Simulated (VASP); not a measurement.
# How precision settings and plane-wave cutoff change a VASP run on MnNi3

How sensitive are energy, pressure and forces of MnNi3 to the precision settings and plane-wave cutoff? The atoms are off their equilibrium sites, so that forces can be compared too. The series runs use r2SCAN. The precision settings tried: PREC = Low; PREC = Medium; PREC = Normal; PREC = Single; PREC = Accurate; LREAL = Auto; ADDGRID = .TRUE.; LASPH = .FALSE.. The plane-wave cutoff tried: ENCUT = 160; ENCUT = 200; ENCUT = 240; ENCUT = 270; ENCUT = 310; ENCUT = 350; ENCUT = 430; ENCUT = 540. The atoms of the start are displaced at random from the sites of a Pm-3m cell.

Calculated with VASP 6.6.1; r2SCAN, spin-polarised from a ferromagnetic start; plane waves and PAW (Mn_pv, Ni).

### Step 1. The structure

Symmetry: P1, No. 1, triclinic system. Conventional cell: a = 3.593 Å, b = 3.593 Å, c = 3.593 Å, α = 90.00°, β = 90.00°, γ = 90.00°. Nearest to Mn lie 12 Ni at 2.49 to 2.60 Å. Ni has 4 Mn at 2.49 to 2.60 Å and 8 Ni at 2.49 to 2.59 Å nearest. Ni has 8 Ni at 2.49 to 2.59 Å and 4 Mn at 2.49 to 2.59 Å nearest. Nearest to Ni lie 8 Ni at 2.51 to 2.57 Å and 4 Mn at 2.53 to 2.55 Å. Farther neighbours are not listed.

### Step 2. Precision settings: PREC = Low

PREC sets the FFT grids, and LREAL, ADDGRID and LASPH trade speed for accuracy. r2SCAN adds the kinetic-energy density, costs more than a GGA and is run with LASPH.

The input, INCAR:

```
SYSTEM = MnNi3
PREC = Low
ENCUT = 400
EDIFF = 1E-06
NELM = 100
ISMEAR = -1
SIGMA = 0.05
LREAL = .FALSE.
ALGO = Normal
METAGGA = R2SCAN
LASPH = .TRUE.
NBANDS = 34
ISPIN = 2
MAGMOM = 4 1 1 1
LMAXMIX = 4
LORBIT = 11
LWAVE = .FALSE.
LCHARG = .FALSE.
KPAR = 4
ISIF = 2
```

The input, POSCAR:

```
MnNi3
1.0
    3.5930000000      0.0000000000      0.0000000000
    0.0000000000      3.5930000000      0.0000000000
    0.0000000000      0.0000000000      3.5930000000
Mn Ni
1 3
Direct
    0.0024920000      0.0005430000      0.0032390000
   -0.0005600000      0.5113670000      0.4924890000
    0.4892400000      0.0005800000      0.4961940000
    0.4987870000      0.5012570000      0.0034150000
```

The input, KPOINTS:

```
Automatic mesh
0
Gamma
7 7 7
0 0 0
```

Potentials, in the order of the species: Mn_pv and Ni (PBE family, release 64).

Launch:

```console
> mpirun -np 4 vasp_std
```

What it wrote:

```text
[banner, memory and clock lines left out]
running    4 mpi-ranks, on    1 nodes
 distrk:  each k-point on    1 cores,    4 groups
 distr:  one band on    1 cores,    1 groups

 POSCAR found type information on POSCAR MnNi
 POSCAR found :  2 types and       4 ions
|                                                                             |
|               ----> ADVICE to this user running VASP <----                  |
|                                                                             |
|     You enforced a specific xc type in the INCAR file but a different       |
|     [... a line on the potential file left out ...]
|     I HOPE YOU KNOW WHAT YOU ARE DOING!                                     |
|                                                                             |

 LDA part: xc-table for (None), standard interpolation
 POSCAR, INCAR and KPOINTS ok, starting setup
 FFT: planning ... GRIDC
 FFT: planning ... GRID_SOFT
 FFT: planning ... GRID
 WAVECAR not read
 entering main loop
       N       E                     dE             d eps       ncg     rms          rms(c)
DAV:   1     0.276005383365E+03    0.27601E+03   -0.17966E+04 25208   0.153E+03
DAV:   2    -0.412064323805E+02   -0.31721E+03   -0.29915E+03 23408   0.350E+02
DAV:   3    -0.609978136162E+02   -0.19791E+02   -0.18883E+02 24642   0.110E+02
DAV:   4    -0.613320351124E+02   -0.33422E+00   -0.33384E+00 27140   0.145E+01
DAV:   5    -0.613453915136E+02   -0.13356E-01   -0.13356E-01 31500   0.249E+00    0.220E+01
DAV:   6    -0.537098127531E+02    0.76356E+01   -0.36669E+01 25100   0.920E+01    0.213E+01
DAV:   7    -0.532674281937E+02    0.44238E+00   -0.28918E+01 27332   0.666E+01    0.209E+01
DAV:   8    -0.513219607359E+02    0.19455E+01   -0.36456E+00 29258   0.325E+01    0.505E+00
DAV:   9    -0.514432213871E+02   -0.12126E+00   -0.39790E-01 25928   0.702E+00    0.333E+00
DAV:  10    -0.514762894636E+02   -0.33068E-01   -0.11858E-01 30862   0.807E+00    0.268E+00
DAV:  11    -0.514578721817E+02    0.18417E-01   -0.71298E-02 28852   0.835E+00    0.153E+00
DAV:  12    -0.514608030088E+02   -0.29308E-02   -0.20057E-02 28380   0.304E+00    0.465E-01
DAV:  13    -0.514610886757E+02   -0.28567E-03   -0.49312E-03 28742   0.783E-01    0.219E-01
DAV:  14    -0.514612862643E+02   -0.19759E-03   -0.45327E-04 33232   0.368E-01    0.115E-01
DAV:  15    -0.514613494309E+02   -0.63167E-04   -0.30599E-04 32748   0.470E-01    0.111E-01
DAV:  16    -0.514613041908E+02    0.45240E-04   -0.16826E-04 32896   0.355E-01    0.295E-02
DAV:  17    -0.514613439697E+02   -0.39779E-04   -0.49153E-05 24334   0.708E-02    0.138E-02
DAV:  18    -0.514613401426E+02    0.38271E-05   -0.35527E-06 25492   0.217E-02    0.554E-03
DAV:  19    -0.514613432538E+02   -0.31112E-05   -0.63587E-07 12550   0.719E-03    0.346E-03
DAV:  20    -0.514613462286E+02   -0.29748E-05   -0.23823E-07 12104   0.674E-03    0.177E-03
DAV:  21    -0.514613458307E+02    0.39791E-06   -0.74403E-08 11996   0.333E-03
   1 F= -.51461346E+02 E0= -.51450509E+02  d E =-.216741E-01  mag=     5.5797
```

Wall time 2.2 min (4 MPI ranks of Intel Xeon Platinum 8488C (Sapphire Rapids), shared host); peak memory 1.2 GiB; 8.6 min of CPU time.

The logs omit lines about the potential files and the build; timing stands in the text.

Parts of OUTCAR (step 2):

```text
ion  position               nearest neighbor table
   1  0.002  0.001  0.003-   2 2.49   3 2.49   3 2.53   4 2.53   4 2.53   2 2.54   2 2.54   4 2.55
                             4 2.55   3 2.56   3 2.59   2 2.60
   2  0.999  0.511  0.492-   1 2.49   3 2.49   4 2.51   4 2.51   3 2.54   1 2.54   1 2.54   3 2.54
                             4 2.57   4 2.57   3 2.59   1 2.60
   3  0.489  0.001  0.496-   2 2.49   1 2.49   4 2.52   4 2.52   1 2.53   2 2.54   2 2.54   1 2.56
                             4 2.56   4 2.56   1 2.59   2 2.59
   4  0.499  0.501  0.003-   2 2.51   2 2.51   3 2.52   3 2.52   1 2.53   1 2.53   1 2.55   1 2.55
                             3 2.56   3 2.56   2 2.57   2 2.57

  LATTYP: Found a simple cubic cell.
 ALAT       =     3.5930000000

 Subroutine GETGRP returns: Found  1 space group operations
 (whereof  1 operations were pure point group operations)

The static configuration has the point symmetry C_1 .

 Found    172 irreducible k-points:

   k-points           NKPTS =    172   k-points in BZ     NKDIM =    172   number of bands    NBANDS=     34

   dimension x,y,z NGX =    18 NGY =   18 NGZ =   18
   dimension x,y,z NGXF=    20 NGYF=   20 NGZF=   20

   ENCUT  =  400.0 eV  29.40 Ry    5.42 a.u.   5.86  5.86  5.86*2*pi/ulx,y,z

   NELECT =      43.0000    total number of electrons

 k-points in reciprocal lattice and weights: Automatic mesh
   0.00000000  0.00000000  0.00000000       0.003
   0.14285714  0.00000000  0.00000000       0.006
   0.00000000  0.14285714  0.00000000       0.006
   0.00000000  0.00000000  0.14285714       0.006
   0.28571429  0.00000000  0.00000000       0.006
   0.00000000  0.28571429  0.00000000       0.006
   0.00000000  0.00000000  0.28571429       0.006
   0.42857143  0.00000000  0.00000000       0.006
   0.00000000  0.42857143  0.00000000       0.006
[...]
-0.42857143 -0.42857143  0.42857143       0.006
   0.42857143 -0.42857143  0.42857143       0.006

 average (electrostatic) potential at core
       1 -70.7492       2 -87.7422       3 -87.7389       4 -87.7332

 E-fermi :   8.6760

 spin component 1
 k-point     1 :       0.0000    0.0000    0.0000
  band No.  band energies     occupation
    ...
     20       8.0447      1.00000
     21       8.0472      1.00000
     22       8.3334      0.99894
     23       8.3381      0.99884
     24       8.3437      0.99870
     25      11.2957      0.00000
     26      11.2960      0.00000
     27      11.2978      0.00000
     28      17.8429      0.00000
     29      17.8431      0.00000
    ...

 k-point     2 :       0.1429    0.0000    0.0000
  band No.  band energies     occupation
    ...
     20       7.9330      1.00000
     21       7.9796      1.00000
     22       8.0380      1.00000
     23       8.0418      1.00000
     24       8.3364      0.99888
     25      10.0601      0.00000
     26      12.0222      0.00000
     27      12.0228      0.00000
     28      17.9129      0.00000
     29      18.1816      0.00000
    ...

 k-point     3 :       0.0000    0.1429    0.0000
  band No.  band energies     occupation
    ...
     20       7.9318      1.00000
     21       7.9768      1.00000
     22       8.0398      1.00000
     23       8.0440      1.00000
     24       8.3385      0.99883
     25      10.0587      0.00000
     26      12.0226      0.00000
     27      12.0239      0.00000
     28      17.9132      0.00000
     29      18.1804      0.00000
    ...

 k-point     4 :       0.0000    0.0000    0.1429
  band No.  band energies     occupation
    ...
     20       7.9295      1.00000
     21       7.9784      1.00000
     22       8.0418      1.00000
     23       8.0471      1.00000
     24       8.3439      0.99870
     25      10.0589      0.00000
     26      12.0217      0.00000
     27      12.0230      0.00000
     28      17.9130      0.00000
     29      18.1778      0.00000
    ...

 k-point     5 :       0.2857    0.0000    0.0000
  band No.  band energies     occupation
    ...
     21       7.6595      1.00000
     22       7.8020      1.00000
     23       7.8342      1.00000
     24       8.0726      0.99999
     25       8.3374      0.99886
     26      13.5809      0.00000
     27      13.5820      0.00000
     28      18.1466      0.00000
     29      18.3512      0.00000
     30      19.9404      0.00000
    ...

 k-point     6 :       0.0000    0.2857    0.0000
  band No.  band energies     occupation
    ...
     21       7.6661      1.00000
     22       7.7994      1.00000
     23       7.8329      1.00000
     24       8.0708      0.99999
     25       8.3395      0.99881
     26      13.5821      0.00000
     27      13.5828      0.00000
     28      18.1483      0.00000
     29      18.3507      0.00000
     30      19.9397      0.00000
    ...

  Total       -1.1614688     -1.1611687     -1.1664794      0.0355291      0.0034982     -0.0013558
  in kB      -40.1186640    -40.1082999    -40.2917376      1.2272203      0.1208324     -0.0468314
  external PRESSURE =     -40.1729005 kB  Pullay stress =       0.0000000 kB

  energy-cutoff  :      400.00
  volume of cell :       46.38
      direct lattice vectors                 reciprocal lattice vectors
     3.593000000  0.000000000  0.000000000     0.278318954  0.000000000  0.000000000
     0.000000000  3.593000000  0.000000000     0.000000000  0.278318954  0.000000000
     0.000000000  0.000000000  3.593000000     0.000000000  0.000000000  0.278318954

 POSITION                                       TOTAL-FORCE (eV/Angst)
 -----------------------------------------------------------------------------------
      0.00895      0.00195      0.01164        -0.301155      0.139814     -0.337637
      3.59099      1.83734      1.76951        -0.130336     -0.311378      0.310968
      1.75784      0.00208      1.78283         0.369888      0.167851      0.203655
      1.79214      1.80102      0.01227         0.061603      0.003714     -0.176985
 -----------------------------------------------------------------------------------
    total drift:                               -0.082953     -0.019048     -0.117741

  FREE ENERGIE OF THE ION-ELECTRON SYSTEM (eV)
  ---------------------------------------------------
  free  energy   TOTEN  =       -51.4613458307 eV

  energy  without entropy=      -51.4396717546  energy(sigma->0) =      -51.45050879

 total charge
# of ion       s       p       d       tot
------------------------------------------
    1        0.380   6.286   4.978  11.643
    2        0.514   0.507   8.311   9.333
    3        0.514   0.507   8.311   9.333
    4        0.514   0.507   8.311   9.332
--------------------------------------------------
tot          1.922   7.807  29.912  39.641

 magnetization (x)
# of ion       s       p       d       tot
------------------------------------------
    1        0.014   0.008   3.638   3.660
    2       -0.031  -0.069   0.770   0.670
    3       -0.031  -0.069   0.768   0.668
    4       -0.031  -0.069   0.764   0.665
--------------------------------------------------
tot         -0.079  -0.199   5.941   5.663

[... 6 further parts left out ...]
```

The magnetic state follows from one typed start and may not be the lowest. The k-mesh is coarse for a metal. SCAN-type functionals tend to overstate the moments of itinerant magnets. The PAW data sets were made with PBE, which is usual practice but a small mismatch for other functionals.

This step gave:

```yaml
scf_cycles: 21
electrons: 43
bands: 34
irreducible_k_points: 172
symmetry_operations: 1
free_energy_toten: -51.4613 eV
energy_at_zero_smearing: -51.4505 eV
fermi_energy: 8.676 eV
pressure: -4.017 GPa
moment_of_the_cell_from_the_last_line_of_the_log: 5.580 μB
metallic_judged_on_the_points_sampled: yes
```

Spin moment in the PAW sphere by atom:

```
atom  spin moment in the PAW sphere (μB)
 Mn1                                3.66
 Ni2                                0.67
 Ni3                                0.67
 Ni4                                0.67
```

The series starts at -12.8626 eV an atom and -4.02 GPa, after 21 cycles in 2.2 min.

### Step 3. Precision settings: PREC = Medium

INCAR: that of step 2 with these lines changed.

```diff
@@ -1,3 +1,3 @@
 SYSTEM = MnNi3
-PREC = Low
+PREC = Medium
 ENCUT = 400
```

POSCAR is that of step 2.

KPOINTS is that of step 2.

Launch:

```console
> mpirun -np 4 vasp_std
```

What it wrote:

```text
[banner, memory and clock lines left out]
running    4 mpi-ranks, on    1 nodes
[...]
[... a notice as in an earlier step ...]

 LDA part: xc-table for (None), standard interpolation
 POSCAR, INCAR and KPOINTS ok, starting setup
[...]
entering main loop
       N       E                     dE             d eps       ncg     rms          rms(c)
DAV:   1     0.276029122033E+03    0.27603E+03   -0.17967E+04 25208   0.153E+03
DAV:   2    -0.411868240858E+02   -0.31722E+03   -0.29915E+03 23408   0.350E+02
DAV:   3    -0.609789621247E+02   -0.19792E+02   -0.18884E+02 24640   0.110E+02
DAV:   4    -0.613132282827E+02   -0.33427E+00   -0.33389E+00 27150   0.145E+01
[...]
DAV:  19    -0.514197080148E+02   -0.34262E-05   -0.67525E-07 12286   0.896E-03    0.350E-03
DAV:  20    -0.514197110955E+02   -0.30808E-05   -0.38487E-07 12230   0.850E-03    0.155E-03
DAV:  21    -0.514197110714E+02    0.24100E-07   -0.12180E-07 11970   0.327E-03
   1 F= -.51419711E+02 E0= -.51408994E+02  d E =-.214339E-01  mag=     5.5923
```

Run time: 2.2 min. Hardware: 4 MPI ranks; peak memory 1.3 GiB.

Parts of OUTCAR (step 3):

```text
  Total       -1.7254060     -1.7066910     -1.6617818      0.0402404     -0.0384606      0.0160727
  in kB      -59.5978013    -58.9513585    -57.4001359      1.3899554     -1.3284800      0.5551729
  external PRESSURE =     -58.6497652 kB  Pullay stress =       0.0000000 kB

 POSITION                                       TOTAL-FORCE (eV/Angst)
 -----------------------------------------------------------------------------------
      0.00895      0.00195      0.01164        -0.308297      0.189682     -0.318489
      3.59099      1.83734      1.76951        -0.151465     -0.367757      0.350626
      1.75784      0.00208      1.78283         0.418773      0.167508      0.215898
      1.79214      1.80102      0.01227         0.040989      0.010568     -0.248036
 -----------------------------------------------------------------------------------
    total drift:                                0.058646     -0.085796     -0.014099

  FREE ENERGIE OF THE ION-ELECTRON SYSTEM (eV)
  ---------------------------------------------------
  free  energy   TOTEN  =       -51.4197110714 eV

  energy  without entropy=      -51.3982771854  energy(sigma->0) =      -51.40899413

 magnetization (x)
# of ion       s       p       d       tot
------------------------------------------
    1        0.014   0.008   3.640   3.663
    2       -0.031  -0.070   0.773   0.672
    3       -0.031  -0.070   0.773   0.672
    4       -0.031  -0.070   0.772   0.671
--------------------------------------------------
tot         -0.078  -0.202   5.959   5.678

[... 2 parts as in an earlier step ...]

[... 1 further part left out ...]
[key lines of the parts left out:]
E-fermi :   8.6797
```

Against the first of the series the energy moves by +10.38 meV an atom and the pressure by -1.85 GPa, after 21 cycles in 2.2 min.

### Step 4. Precision settings: PREC = Normal

INCAR: that of step 3 with these lines changed.

```diff
@@ -1,3 +1,3 @@
 SYSTEM = MnNi3
-PREC = Medium
+PREC = Normal
 ENCUT = 400
```

POSCAR is that of step 3.

KPOINTS is that of step 3.

Launch:

```console
> mpirun -np 4 vasp_std
```

What it wrote:

```text
[... set-up lines as in an earlier step ...]
 entering main loop
       N       E                     dE             d eps       ncg     rms          rms(c)
DAV:   1     0.276034603189E+03    0.27603E+03   -0.17967E+04 25208   0.153E+03
DAV:   2    -0.411814211136E+02   -0.31722E+03   -0.29915E+03 23408   0.350E+02
DAV:   3    -0.609735449297E+02   -0.19792E+02   -0.18884E+02 24640   0.110E+02
DAV:   4    -0.613078109117E+02   -0.33427E+00   -0.33389E+00 27152   0.145E+01
[...]
DAV:  19    -0.514138892557E+02   -0.42479E-05   -0.81399E-07 12298   0.972E-03    0.363E-03
DAV:  20    -0.514138921834E+02   -0.29278E-05   -0.39578E-07 12108   0.856E-03    0.152E-03
DAV:  21    -0.514138923196E+02   -0.13619E-06   -0.11453E-07 11984   0.331E-03
   1 F= -.51413892E+02 E0= -.51403146E+02  d E =-.214932E-01  mag=     5.5908
```

The job ended after 2.1 min (4 MPI ranks; peak memory 1.3 GiB).

From OUTCAR (step 4):

```text
  Total       -1.8436938     -1.8469374     -1.8581540      0.0294584     -0.0390207      0.0166357
  in kB      -63.6836189    -63.7956545    -64.1830912      1.0175332     -1.3478274      0.5746175
  external PRESSURE =     -63.8874549 kB  Pullay stress =       0.0000000 kB

 POSITION                                       TOTAL-FORCE (eV/Angst)
 -----------------------------------------------------------------------------------
      0.00895      0.00195      0.01164        -0.244298      0.197708     -0.258180
      3.59099      1.83734      1.76951        -0.150387     -0.344481      0.327175
      1.75784      0.00208      1.78283         0.356613      0.146387      0.197848
      1.79214      1.80102      0.01227         0.038072      0.000385     -0.266843
 -----------------------------------------------------------------------------------
    total drift:                                0.041854      0.005632      0.089712

  FREE ENERGIE OF THE ION-ELECTRON SYSTEM (eV)
  ---------------------------------------------------
  free  energy   TOTEN  =       -51.4138923196 eV

  energy  without entropy=      -51.3923991562  energy(sigma->0) =      -51.40314574

 magnetization (x)
# of ion       s       p       d       tot
------------------------------------------
    1        0.014   0.008   3.641   3.663
    2       -0.031  -0.070   0.773   0.672
    3       -0.031  -0.070   0.773   0.672
    4       -0.031  -0.070   0.771   0.670
--------------------------------------------------
tot         -0.078  -0.202   5.958   5.678

[... 2 parts as in an earlier step ...]

[... 1 further part left out ...]
[key lines of the parts left out:]
E-fermi :   8.6795
```

Against the first of the series the energy moves by +11.84 meV an atom and the pressure by -2.37 GPa, after 21 cycles in 2.1 min.

[end of part 1 of 4]

[Lines on the potential files, build, host, timing and source positions are cut from VASP's logs without a mark.]

[Logs are printed without paths, hosts, clocks, repeated set-up lines and the standing remarks that a program may print on its own settings, such as how far it seeks lower states.]

[Hosts, paths, dates, database ids (printed as entryN), source tags and the programs' standing remarks are cut or masked in the printed files.]

[A measured line is paired with the nearest computed mode of its activity, which favours agreement.]

[In band tables of VASP the shares of atoms and orbitals are scaled to a sum of 1 inside the atoms' spheres.]
